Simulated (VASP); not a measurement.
Consider the following.

```
CELL_PARAMETERS angstrom
      4.11610     0.00000     0.00000
     -2.05805     3.56465     0.00000
      0.00000     0.00000    17.74912
ATOMIC_POSITIONS crystal
  In 0.33333 0.66667 0.33030
  In 0.66667 0.33333 0.66970
  In 0.66667 0.33333 0.83030
  In 0.33333 0.66667 0.16970
  Se 0.33333 0.66667 0.59732
  Se 0.66667 0.33333 0.40268
  Se 0.66667 0.33333 0.09732
  Se 0.33333 0.66667 0.90268
```

These are PBE GGA, VASP's PBE PAW potentials (set 64) (plane waves; VASP) values and carry that method's errors. Numerical set-up: 300 eV cut-off, 5×5×1 Γ-centred mesh, Fermi-Dirac smearing of 0.050 eV, potentials In_d Se.

At this cut-off the stress carries a Pulay error, which pulls relaxed volumes low. InSe is layered and no dispersion correction is used, so the spacing between layers, and with it c, is only weakly determined.

Problem. The ions, cell shape and volume are relaxed. Which structure does the run end with?

Solution. 
```
CELL_PARAMETERS angstrom
      4.08130     0.00000     0.00000
     -2.04065     3.53451     0.00000
      0.00000     0.00000    18.30985
ATOMIC_POSITIONS crystal
  In 0.33333 0.66667 0.32707
  In 0.66667 0.33333 0.67293
  In 0.66667 0.33333 0.82707
  In 0.33333 0.66667 0.17293
  Se 0.33333 0.66667 0.60327
  Se 0.66667 0.33333 0.39673
  Se 0.66667 0.33333 0.10327
  Se 0.33333 0.66667 0.89673
```
Space group P6_3/mmc (194), at a tolerance of 0.03 Å.

Problem. How do energy and volume change from the first to the last step?

Solution. The energy (σ→0) changes by -3.2 meV/atom and the volume by +1.4 %, in 22 ionic steps.

The structure comes from a computed database's InSe entry (P6_3/mmc). This run relaxes it. Symmetry was kept, so distortions that lower it aren't found. The run is one of a series of settings (EDIFFG = -0.01, IBRION = 2, ISIF = 3, NSW = 50 against the base run), some of them coarse on purpose.
